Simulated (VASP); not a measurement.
Calculation: PBE GGA, VASP's PBE PAW potentials (set 64) (plane waves; VASP).

Input for VASP

### POSCAR
```
ZrN
1
    0.0000000000     2.2900000000     2.2900000000
    2.2900000000     0.0000000000     2.2900000000
    2.2900000000     2.2900000000     0.0000000000
Zr N
1 1
Direct
  0.0000000000   0.0000000000   0.0000000000
  0.5000000000   0.5000000000   0.5000000000
```

### INCAR
```
! general
SYSTEM  = ZrN
PREC    = Accurate
ENCUT   = 520
LREAL   = F
LASPH   = T

! electronic loop
EDIFF   = 1E-6
NELM    = 100
ALGO    = Normal
LMAXMIX = 4

! smearing
ISMEAR  = 1
SIGMA   = 0.1

! functional
GGA     = PE

! ions
ISIF    = 2

! output
LWAVE   = F
LCHARG  = F
```

File KPOINTS:
```
kpoints
0
gamma
  10 10 10
```

POTCAR, in this order: Zr_sv N (PBE.64 set). Program: vasp_std.

Output of the run:

### OSZICAR
```
       N       E                     dE             d eps       ncg     rms          rms(c)
DAV:   1     0.132595146756E+03    0.13260E+03   -0.95723E+03  1128   0.141E+03
DAV:   2    -0.164714992619E+02   -0.14907E+03   -0.14054E+03  1332   0.367E+02
DAV:   3    -0.235575359679E+02   -0.70860E+01   -0.67672E+01  1532   0.768E+01
DAV:   4    -0.238233110659E+02   -0.26578E+00   -0.26551E+00  1508   0.140E+01
DAV:   5    -0.238303400387E+02   -0.70290E-02   -0.70301E-02  1544   0.197E+00    0.223E+01
DAV:   6    -0.204518443682E+02    0.33785E+01   -0.17600E+01  1388   0.338E+01    0.932E+00
DAV:   7    -0.203846893318E+02    0.67155E-01   -0.11922E+00  1460   0.861E+00    0.644E+00
DAV:   8    -0.203721189136E+02    0.12570E-01   -0.22503E-01  1344   0.426E+00    0.108E+00
DAV:   9    -0.203644301652E+02    0.76887E-02   -0.64268E-02  1436   0.164E+00    0.445E-01
DAV:  10    -0.203640233519E+02    0.40681E-03   -0.49917E-03  1280   0.777E-01    0.220E-01
DAV:  11    -0.203640144187E+02    0.89332E-05   -0.29113E-04  1320   0.209E-01    0.324E-02
DAV:  12    -0.203640107523E+02    0.36664E-05   -0.74475E-06  1568   0.278E-02    0.110E-02
DAV:  13    -0.203640107944E+02   -0.42129E-07   -0.77787E-07   796   0.925E-03
   1 F= -.20364011E+02 E0= -.20363681E+02  d E =-.988252E-03
```

File OUTCAR:
```
------------------------ aborting loop because EDIFF is reached ----------------------------------------
  FORCE on cell =-STRESS in cart. coord.  units (eV):
  Direction    XX          YY          ZZ          XY          YZ          ZX
  --------------------------------------------------------------------------------------
  Total        0.4065326      0.4065326      0.4065326      0.0000000      0.0000000      0.0000000
  in kB       27.1187391     27.1187391     27.1187391      0.0000000      0.0000000      0.0000000
  external PRESSURE =      27.1187391 kB  Pullay stress =       0.0000000 kB
  volume of cell :       24.02
      direct lattice vectors                 reciprocal lattice vectors
     0.000000000  2.290000000  2.290000000    -0.218340611  0.218340611  0.218340611
     2.290000000  0.000000000  2.290000000     0.218340611 -0.218340611  0.218340611
     2.290000000  2.290000000  0.000000000     0.218340611  0.218340611 -0.218340611
  FREE ENERGIE OF THE ION-ELECTRON SYSTEM (eV)
  ---------------------------------------------------
  free  energy   TOTEN  =       -20.3640107944 eV

  energy  without entropy=      -20.3630225423  energy(sigma->0) =      -20.36368138
```
(Selected blocks of OUTCAR.)

The compound is ZrN in the rock salt structure. The cell was not relaxed at this level. The electron count is odd and the run is not spin-polarised, which forces a metal.
